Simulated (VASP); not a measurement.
# A VASP study of Au (Gold) (LDA): structure first, properties next, part 4 of 5

What structure and properties does LDA give Au (Gold), and how near are they to the measured ones? Left out of this account: 1 further run (phonons: it ended without a result to show). The start is a cell from a database of measured crystal structures.

VASP 6.6.1, plane waves and PAW; the level of theory is named at each step.

Still holding for the runs below: This run has no spin polarisation. Its electron count is odd, so without a moment it is a metal by construction.

So far. Step 10 (Volume scan with LDA, volume scale 1.02): The run ends at a pressure of -3.64 GPa.

The database entry behind the starting cell differs from later determinations by our own check (about 0.15 % short), so it need not match the best structure at ambient conditions.

## Step 11: Volume scan with LDA, volume scale 1.04

Level of this step: LDA; plane waves and PAW (Au) (VASP).

Contents of INCAR:

```
SYSTEM = Au
PREC = Accurate
ENCUT = 400
EDIFF = 1E-06
NELM = 100
ISMEAR = 1
SIGMA = 0.2
LREAL = .FALSE.
ALGO = Normal
GGA = CA
NBANDS = 11
LASPH = .TRUE.
LORBIT = 11
LWAVE = .FALSE.
LCHARG = .FALSE.
KPAR = 2
ISIF = 2
```

Contents of POSCAR:

```
Au
1.0
    0.0000000000      2.0562304759      2.0562304759
    2.0562304759      0.0000000000      2.0562304759
    2.0562304759      2.0562304759      0.0000000000
Au
1
Direct
    0.0000000000      0.0000000000      0.0000000000
```

Contents of KPOINTS:

```
Automatic mesh
0
Gamma
8 8 8
0 0 0
```

The projector-augmented-wave data sets are Au (LDA family, release 64).

On the command line:

```console
$ mpirun -np 2 vasp_std
```

The log of the run:

```text
[... set-up lines as in an earlier step ...]
 entering main loop
       N       E                     dE             d eps       ncg     rms          rms(c)
DAV:   1     0.367154167237E+02    0.36715E+02   -0.48922E+03   702   0.711E+02
DAV:   2    -0.428150631983E+01   -0.40997E+02   -0.38109E+02   710   0.166E+02
DAV:   3    -0.470964314322E+01   -0.42814E+00   -0.42800E+00   759   0.167E+01
DAV:   4    -0.471083716218E+01   -0.11940E-02   -0.11940E-02   695   0.103E+00
DAV:   5    -0.471084576222E+01   -0.86000E-05   -0.86002E-05   737   0.846E-02    0.915E+00
DAV:   6    -0.441234021872E+01    0.29851E+00   -0.90896E-01   662   0.788E+00    0.574E+00
DAV:   7    -0.439210739383E+01    0.20233E-01   -0.59435E-02   716   0.197E+00    0.281E+00
DAV:   8    -0.438890539697E+01    0.32020E-02   -0.12950E-03   674   0.381E-01    0.230E-01
DAV:   9    -0.438890524086E+01    0.15611E-06   -0.81680E-06   704   0.230E-02
   1 F= -.43889052E+01 E0= -.43888621E+01  d E =-.129541E-03
```

Run time: 1.4 s. Hardware: 2 MPI ranks of Intel Xeon 6975P-C (Granite Rapids), shared host; peak memory 0.21 GiB; 1.8 s of CPU time.

OUTCAR, selected parts (step 11):

```text
  Total       -0.7356415     -0.7356415     -0.7356415      0.0000000     -0.0000000      0.0000000
  in kB      -67.7846633    -67.7846633    -67.7846633      0.0000000     -0.0000000      0.0000000
  external PRESSURE =     -67.7846633 kB  Pullay stress =       0.0000000 kB

 POSITION                                       TOTAL-FORCE (eV/Angst)
 -----------------------------------------------------------------------------------
      0.00000      0.00000      0.00000         0.000000      0.000000      0.000000
 -----------------------------------------------------------------------------------
    total drift:                               -0.000000      0.000000      0.000000

  FREE ENERGIE OF THE ION-ELECTRON SYSTEM (eV)
  ---------------------------------------------------
  free  energy   TOTEN  =        -4.3889052409 eV

  energy  without entropy=       -4.3887756994  energy(sigma->0) =       -4.38886206

[... 1 part as in an earlier step ...]

[... 2 further parts left out ...]
[key lines of the parts left out:]
E-fermi :   8.8837
```

The pressure falls from -3.64 to -6.78 GPa.

The run ends at a pressure of -6.78 GPa.

## Step 12: Volume scan with LDA, volume scale 1.06

A prediction first. A parabola through the 6 pressures of evenly scaled cells so far, P = -0.05 -193.3 t +561 t² GPa with t = ln(V/V₁) and V₁ the volume at scale 1, gives -9.40 GPa at t = +0.0583.

INCAR is that of step 11.

Contents of POSCAR:

```
Au
1.0
    0.0000000000      2.0693278385      2.0693278385
    2.0693278385      0.0000000000      2.0693278385
    2.0693278385      2.0693278385      0.0000000000
Au
1
Direct
    0.0000000000      0.0000000000      0.0000000000
```

KPOINTS is that of step 11.

On the command line:

```console
$ mpirun -np 2 vasp_std
```

The log of the run:

```text
[... set-up lines as in an earlier step ...]
 entering main loop
       N       E                     dE             d eps       ncg     rms          rms(c)
DAV:   1     0.340098235427E+02    0.34010E+02   -0.47365E+03   729   0.702E+02
DAV:   2    -0.425112638149E+01   -0.38261E+02   -0.35244E+02   731   0.157E+02
DAV:   3    -0.469261132978E+01   -0.44148E+00   -0.44102E+00   743   0.168E+01
DAV:   4    -0.469402639422E+01   -0.14151E-02   -0.14150E-02   710   0.113E+00
DAV:   5    -0.469403673674E+01   -0.10343E-04   -0.10343E-04   731   0.943E-02    0.863E+00
DAV:   6    -0.439422537683E+01    0.29981E+00   -0.93660E-01   668   0.794E+00    0.547E+00
DAV:   7    -0.437528335988E+01    0.18942E-01   -0.55120E-02   707   0.188E+00    0.275E+00
DAV:   8    -0.437215936771E+01    0.31240E-02   -0.11512E-03   701   0.357E-01    0.224E-01
DAV:   9    -0.437215898409E+01    0.38363E-06   -0.72741E-06   692   0.218E-02
   1 F= -.43721590E+01 E0= -.43721151E+01  d E =-.131578E-03
```

Elapsed: 1.4 s, on 2 MPI ranks; peak memory 0.21 GiB.

OUTCAR, selected parts (step 12):

```text
  Total       -1.0513730     -1.0513730     -1.0513730      0.0000000      0.0000000      0.0000000
  in kB      -95.0494312    -95.0494312    -95.0494312      0.0000000      0.0000000      0.0000000
  external PRESSURE =     -95.0494312 kB  Pullay stress =       0.0000000 kB

 POSITION                                       TOTAL-FORCE (eV/Angst)
 -----------------------------------------------------------------------------------
      0.00000      0.00000      0.00000         0.000000     -0.000000      0.000000
 -----------------------------------------------------------------------------------
    total drift:                                0.000000      0.000000      0.000000

  FREE ENERGIE OF THE ION-ELECTRON SYSTEM (eV)
  ---------------------------------------------------
  free  energy   TOTEN  =        -4.3721589841 eV

  energy  without entropy=       -4.3720274062  energy(sigma->0) =       -4.37211512

[... 1 part as in an earlier step ...]

[... 2 further parts left out ...]
[key lines of the parts left out:]
E-fermi :   8.5551
```

The pressure falls from -6.78 to -9.50 GPa. The parabola predicted -9.40 GPa, +0.10 GPa off.

## Step 13: The series together

Times are for 2 MPI ranks of Intel Xeon 6975P-C (Granite Rapids), shared host. The series side by side:

| no. | volume scale | energy above the lowest point (meV/atom) | pressure (GPa) | time | memory (GiB) |
| --- | --- | --- | --- | --- | --- |
| 1 | 0.94 | 41.99 | 14.08 | 1.4 s | 0.2 |
| 2 | 0.96 | 17.93 | 8.752 | 1.4 s | 0.2 |
| 3 | 0.98 | 4.39 | 4.071 | 1.6 s | 0.21 |
| 4 | 1 | 0 | -0.02032 | 1.4 s | 0.22 |
| 5 | 1.02 | 3.65 | -3.637 | 1.4 s | 0.21 |
| 6 | 1.04 | 14.33 | -6.778 | 1.4 s | 0.21 |
| 7 | 1.06 | 31.08 | -9.505 | 1.4 s | 0.21 |

## Step 14: Fit for LDA

This step: Birch-Murnaghan fit, LDA; plane waves and PAW (VASP 6.6.1).

This step runs nothing: it gathers the runs above.

This step gave:

* pressure derivative of the bulk modulus: 5.763
* r.m.s. error of the fit: 8.57e-6 eV/atom
* minimum inside the sampled range: yes
* bulk modulus: 191.4 GPa
* equilibrium volume of the fit: 16.73 Å³/atom

The energy above the fitted minimum by volume:

| volume (Å³/atom) | energy above the fitted minimum (eV/atom) |
| --- | --- |
| 15.716 | 0.0420 |
| 16.050 | 0.0179 |
| 16.385 | 0.00438 |
| 16.719 | -6.7e-6 |
| 17.053 | 0.00365 |
| 17.388 | 0.0143 |
| 17.722 | 0.0311 |

The fitted volume lies +0.04 % from the relaxed one.

## Step 15: Elastic tensor by finite strains (LDA)

This step: LDA; plane waves and PAW (Au) (VASP 6.6.1).

IBRION = 6 with ISIF = 3 strains the cell both ways at fixed fractional positions, and adds the ions' share afterwards from the force constants. Stress converges slowly with the basis, so the cutoff is raised.

Changes to INCAR since step 12:

```diff
@@ -2,4 +2,4 @@
 PREC = Accurate
-ENCUT = 400
-EDIFF = 1E-06
+ENCUT = 500
+EDIFF = 1E-07
 NELM = 100
@@ -16,2 +16,6 @@
 KPAR = 2
-ISIF = 2
+IBRION = 6
+NFREE = 2
+POTIM = 0.015
+ISIF = 3
+NSW = 1
```

Contents of POSCAR:

```
Au
1.0
    0.0000000000      2.0295231611      2.0295231611
    2.0295231611      0.0000000000      2.0295231611
    2.0295231611      2.0295231611      0.0000000000
Au
1
Direct
    0.0000000000      0.0000000000      0.0000000000
```

Contents of KPOINTS:

```
Automatic mesh
0
Gamma
30 30 30
0 0 0
```

On the command line:

```console
$ mpirun -np 2 vasp_std
```

The log of the run:

```text
[... set-up lines as in an earlier step ...]
 entering main loop
       N       E                     dE             d eps       ncg     rms          rms(c)
DAV:   1     0.460703126799E+02    0.46070E+02   -0.55556E+03 17432   0.862E+02
DAV:   2    -0.416579827994E+01   -0.50236E+02   -0.47304E+02 18650   0.190E+02
DAV:   3    -0.477255516889E+01   -0.60676E+00   -0.60620E+00 19002   0.206E+01
DAV:   4    -0.477446814844E+01   -0.19130E-02   -0.19129E-02 18632   0.134E+00
DAV:   5    -0.477448170049E+01   -0.13552E-04   -0.13551E-04 19139   0.109E-01    0.102E+01
DAV:   6    -0.447233891530E+01    0.30214E+00   -0.86671E-01 17459   0.786E+00    0.628E+00
DAV:   7    -0.444895453768E+01    0.23384E-01   -0.70595E-02 18818   0.219E+00    0.292E+00
DAV:   8    -0.444552755994E+01    0.34270E-02   -0.19593E-03 17858   0.480E-01    0.256E-01
DAV:   9    -0.444552570320E+01    0.18567E-05   -0.77608E-06 18608   0.276E-02    0.109E-02
DAV:  10    -0.444552631977E+01   -0.61657E-06   -0.91413E-07 18412   0.758E-03    0.522E-04
DAV:  11    -0.444552632151E+01   -0.17383E-08   -0.22992E-08 11170   0.136E-03
   1 F= -.44455263E+01 E0= -.44457905E+01  d E =0.792587E-03
 Found     1 degrees of freedom:
 Adding 6 more for cell shape distortion
 Finite differences POTIM= 0.01500 DOF=   7
 bond charge predicted
       N       E                     dE             d eps       ncg     rms          rms(c)
DAV:   1    -0.447627129109E+01   -0.30745E-01   -0.10333E+00 47325   0.914E+00    0.109E+00
DAV:   2    -0.444457988487E+01    0.31691E-01   -0.86869E-02 47073   0.257E+00    0.502E-01
DAV:   3    -0.444167310019E+01    0.29068E-02   -0.65640E-03 49290   0.669E-01    0.329E-01
DAV:   4    -0.444129053451E+01    0.38257E-03   -0.93718E-04 46753   0.247E-01    0.366E-02
DAV:   5    -0.444129594107E+01   -0.54066E-05   -0.29706E-05 50586   0.460E-02    0.153E-02
DAV:   6    -0.444129574315E+01    0.19793E-06   -0.16780E-06 48443   0.126E-02    0.300E-03
DAV:   7    -0.444129572229E+01    0.20854E-07   -0.64499E-08 27467   0.222E-03
   2 F= -.44412957E+01 E0= -.44414972E+01  d E =0.604356E-03
[... from here on, the cycles between the ionic steps are left out ...]
   3 F= -.44446996E+01 E0= -.44448715E+01  d E =0.515606E-03
   4 F= -.44412958E+01 E0= -.44414973E+01  d E =0.604353E-03
   5 F= -.44446996E+01 E0= -.44448714E+01  d E =0.515605E-03
   6 F= -.44412958E+01 E0= -.44414972E+01  d E =0.604353E-03
   7 F= -.44446996E+01 E0= -.44448715E+01  d E =0.515607E-03
   8 F= -.44449780E+01 E0= -.44451753E+01  d E =0.591780E-03
   9 F= -.44449780E+01 E0= -.44451753E+01  d E =0.591653E-03
  10 F= -.44449780E+01 E0= -.44451753E+01  d E =0.591747E-03
  11 F= -.44449781E+01 E0= -.44451753E+01  d E =0.591772E-03
  12 F= -.44449780E+01 E0= -.44451752E+01  d E =0.591745E-03
  13 F= -.44449781E+01 E0= -.44451753E+01  d E =0.591756E-03
  14 F= -.44455265E+01 E0= -.44457907E+01  d E =0.792587E-03
 Finite differences progress:
  Degree of freedom:   7/  7
  Displacement:        1/  2
  Total:              13/ 14
 bond charge predicted
       N       E                     dE             d eps       ncg     rms          rms(c)
DAV:   1    -0.444263729300E+01    0.28892E-02   -0.52870E+00 16544   0.148E+01    0.868E-02
DAV:   2    -0.444585928125E+01   -0.32220E-02   -0.34751E-02 17969   0.184E+00    0.550E-02
DAV:   3    -0.444552947735E+01    0.32980E-03   -0.11005E-03 18437   0.232E-01    0.962E-03
DAV:   4    -0.444552660486E+01    0.28725E-05   -0.15869E-05 18947   0.307E-02    0.386E-03
DAV:   5    -0.444552648447E+01    0.12039E-06   -0.62272E-07 18695   0.669E-03    0.794E-04
DAV:   6    -0.444552654449E+01   -0.60016E-07   -0.11068E-08 10303   0.917E-04
  15 F= -.44455265E+01 E0= -.44457907E+01  d E =0.792588E-03
 Finite differences progress:
  Degree of freedom:   7/  7
  Displacement:        2/  2
  Total:              14/ 14
```

Wall time 14 min (2 MPI ranks); peak memory 3.9 GiB.

From OUTCAR (step 15):

```text
   k-points           NKPTS =    752   k-points in BZ     NKDIM =    752   number of bands    NBANDS=     11

   ENCUT  =  500.0 eV  36.75 Ry    6.06 a.u.   5.23  5.23  5.23*2*pi/ulx,y,z

   NELECT =      11.0000    total number of electrons

 E-fermi :   9.6308

 k-point     1 :       0.0000    0.0000    0.0000
  band No.  band energies     occupation
    ...
      2       4.7966      2.00000
      3       4.7966      2.00000
      4       4.7966      2.00000
      5       6.3877      2.00000
      6       6.3877      2.00000
      7      24.0705      0.00000
      8      28.1349      0.00000
      9      28.1349      0.00000
     10      28.1349      0.00000
     11      33.2264      0.00000

  Total       -0.1191575     -0.1191575     -0.1191575     -0.0000000      0.0000000      0.0000000
  in kB      -11.4187831    -11.4187831    -11.4187831     -0.0000000      0.0000000      0.0000000
  external PRESSURE =     -11.4187831 kB  Pullay stress =       0.0000000 kB

 POSITION                                       TOTAL-FORCE (eV/Angst)
 -----------------------------------------------------------------------------------
     -0.01500      0.00000      0.00000        -0.000000     -0.000000      0.000000
 -----------------------------------------------------------------------------------
    total drift:                               -0.000011     -0.000000     -0.000000

  FREE ENERGIE OF THE ION-ELECTRON SYSTEM (eV)
  ---------------------------------------------------
  free  energy   TOTEN  =        -4.4455265445 eV

  energy  without entropy=       -4.4463191324  energy(sigma->0) =       -4.44579074

  SYMMETRIZED ELASTIC MODULI (kBar)
 Direction    XX          YY          ZZ          XY          YZ          ZX
 --------------------------------------------------------------------------------
 XX        2155.2141   1730.4432   1730.4432     -0.0000      0.0000     -0.0000
 YY        1730.4432   2155.2141   1730.4432     -0.0000     -0.0000      0.0000
 ZZ        1730.4432   1730.4432   2155.2141      0.0000     -0.0000     -0.0000
 XY          -0.0000     -0.0000      0.0000    450.0345      0.0000      0.0000
 YZ           0.0000     -0.0000     -0.0000      0.0000    450.0345      0.0000
 ZX          -0.0000      0.0000     -0.0000      0.0000      0.0000    450.0345
 --------------------------------------------------------------------------------

 Eigenvectors and eigenvalues of the dynamical matrix
 ----------------------------------------------------

   1 f/i=    0.000000 THz     0.000000 2PiTHz    0.000000 cm-1     0.000000 meV
             X         Y         Z           dx          dy          dz
      0.000000  0.000000  0.000000     0.668965   -0.743294    0.000000

   2 f/i=    0.000000 THz     0.000000 2PiTHz    0.000000 cm-1     0.000000 meV
             X         Y         Z           dx          dy          dz
      0.000000  0.000000  0.000000    -0.743294   -0.668965    0.000000

   3 f/i=    0.000000 THz     0.000000 2PiTHz    0.000000 cm-1     0.000000 meV
             X         Y         Z           dx          dy          dz
      0.000000  0.000000  0.000000     0.000000    0.000000    1.000000

 ELASTIC MODULI CONTR FROM IONIC RELAXATION (kBar)
 Direction    XX          YY          ZZ          XY          YZ          ZX
 --------------------------------------------------------------------------------
 XX           0.0000      0.0000      0.0000      0.0000      0.0000      0.0000
 YY           0.0000      0.0000      0.0000      0.0000      0.0000      0.0000
 ZZ           0.0000      0.0000      0.0000      0.0000      0.0000      0.0000
 XY           0.0000      0.0000      0.0000      0.0000      0.0000      0.0000
 YZ           0.0000      0.0000      0.0000      0.0000      0.0000      0.0000
 ZX           0.0000      0.0000      0.0000      0.0000      0.0000      0.0000
 --------------------------------------------------------------------------------

 TOTAL ELASTIC MODULI (kBar)
 Direction    XX          YY          ZZ          XY          YZ          ZX
 --------------------------------------------------------------------------------
 XX        2155.2141   1730.4432   1730.4432     -0.0000      0.0000     -0.0000
 YY        1730.4432   2155.2141   1730.4432     -0.0000     -0.0000      0.0000
 ZZ        1730.4432   1730.4432   2155.2141      0.0000     -0.0000     -0.0000
 XY          -0.0000     -0.0000      0.0000    450.0345      0.0000      0.0000
 YZ           0.0000     -0.0000     -0.0000      0.0000    450.0345      0.0000
 ZX          -0.0000      0.0000     -0.0000      0.0000      0.0000    450.0345
 --------------------------------------------------------------------------------

[... 3 parts as in an earlier step ...]

[... 12 further parts left out ...]
```

CONTCAR:

```
Au
   1.00000000000000
     0.0000000000000000    2.0295231611000002    2.0295231611000002
     2.0295231611000002    0.0000000000000000    2.0295231611000002
     2.0295231611000002    2.0295231611000002    0.0000000000000000
  Au
     1
Direct
     0.0036954493270897   -0.0036954493270897   -0.0036954493270897
```

The last energy, forces, stress and levels in OUTCAR belong to the last displaced cell, not to the cell of POSCAR.

This step gave:

```yaml
irreducible_k_points: 752
pressure_of_the_cell: -1.143 GPa
largest_force_of_the_cell: 0 eV/Å
mechanically_stable: yes
bulk_modulus_voigt: 187.2 GPa
shear_modulus_voigt: 35.50 GPa
bulk_modulus_hill: 187.2 GPa
shear_modulus_hill: 33.29 GPa
young_s_modulus: 94.29 GPa
poisson_s_ratio: 0.4161
```

Elastic constants with relaxed ions, Voigt order xx yy zz yz xz xy (GPa):

```
215.5 173.0 173.0   0.0   0.0   0.0
173.0 215.5 173.0   0.0   0.0   0.0
173.0 173.0 215.5   0.0   0.0   0.0
  0.0   0.0   0.0  45.0   0.0   0.0
  0.0   0.0   0.0   0.0  45.0   0.0
  0.0   0.0   0.0   0.0   0.0  45.0
```

The bulk modulus from the tensor differs from that of the volume scan by -2 %; the two differ in cutoff and mesh, and so in the cell's distance from its minimum. B/G is 5.62, which by Pugh's rule of thumb (1.75) points to a ductile solid. The Zener ratio 2C44/(C11 - C12) is 2.12, where 1 means isotropic. With the density of 19.56 g/cm³ the Hill moduli give sound speeds of 3.44 km/s (longitudinal) and 1.30 km/s (transverse), and from their mean a Debye temperature of 172 K.

## Step 16: Core-level energies (LDA)

ICORELEVEL = 1 prints the core eigenvalues in the potential of the ground state.

Contents of INCAR:

```
SYSTEM = Au
PREC = Accurate
ENCUT = 400
EDIFF = 1E-06
NELM = 100
ISMEAR = 1
SIGMA = 0.2
LREAL = .FALSE.
ALGO = Normal
GGA = CA
NBANDS = 11
LASPH = .TRUE.
LORBIT = 11
LWAVE = .FALSE.
LCHARG = .FALSE.
KPAR = 2
ICORELEVEL = 1
```

POSCAR is that of step 15.

Contents of KPOINTS:

```
Automatic mesh
0
Gamma
8 8 8
0 0 0
```

On the command line:

```console
$ mpirun -np 2 vasp_std
```

The log of the run:

```text
[... set-up lines as in an earlier step ...]
 entering main loop
       N       E                     dE             d eps       ncg     rms          rms(c)
[... 10 cycles as in an earlier step ...]
   1 F= -.44032055E+01 E0= -.44031964E+01  d E =-.273906E-04
```

It took 1.6 s on 2 MPI ranks; peak memory 0.21 GiB.

OUTCAR, selected parts (step 16):

```text
   NELECT =      11.0000    total number of electrons

 the core state eigenenergies are
   1-  1s -80163.9673  2s -14147.7931  2p -12247.7537  3s  -3331.6842  3p  -2779.5771
       3d  -2188.2249  4s   -712.7421  4p   -531.3126  4d   -313.0140  4f    -69.6138
       5s    -95.6322  5p    -47.2173

 E-fermi :   9.5849

 k-point     1 :       0.0000    0.0000    0.0000
  band No.  band energies     occupation
    ...
      2       4.8066      2.00000
      3       4.8066      2.00000
      4       4.8066      2.00000
      5       6.3997      2.00000
      6       6.3997      2.00000
      7      24.0692      0.00000
      8      28.1359      0.00000
      9      28.1359      0.00000
     10      28.1359      0.00000
     11      33.2252      0.00000

[... 14 parts as in an earlier step ...]

[... 6 further parts left out ...]
```

These are scalar-relativistic Kohn-Sham levels of the ground state, with no core hole, so they are not binding energies.

Numbers from this step:

| Property | Result |
| --- | --- |
| SCF cycles | 10 |
| irreducible k-points | 29 |
| free energy (TOTEN) | -4.403 eV |
| Fermi energy | 9.585 eV |
| pressure | -0.02032 GPa |

Kohn-Sham core levels. Core levels, by row:

| atom | shell | level below the Fermi level (eV) |
| --- | --- | --- |
| Au1 | 1s | 80174 |
| Au1 | 2s | 14157 |
| Au1 | 2p | 12257 |
| Au1 | 3s | 3341 |
| Au1 | 3p | 2789 |
| Au1 | 3d | 2198 |
| Au1 | 4s | 722.3 |
| Au1 | 4p | 540.9 |
| Au1 | 4d | 322.6 |
| Au1 | 4f | 79.2 |
| Au1 | 5s | 105.2 |
| Au1 | 5p | 56.8 |

(Part 4 of 5 ends here.)

[Lines on the potential files, build, host, timing and source positions are cut from VASP's logs without a mark.]

[Logs are printed without paths, hosts, clocks, repeated set-up lines and the standing remarks that a program may print on its own settings, such as how far it seeks lower states.]

[Hosts, paths, dates, database ids (printed as entryN), source tags and the programs' standing remarks are cut or masked in the printed files.]

[A measured line is paired with the nearest computed mode of its activity, which favours agreement.]

[In band tables of VASP the shares of atoms and orbitals are scaled to a sum of 1 inside the atoms' spheres.]
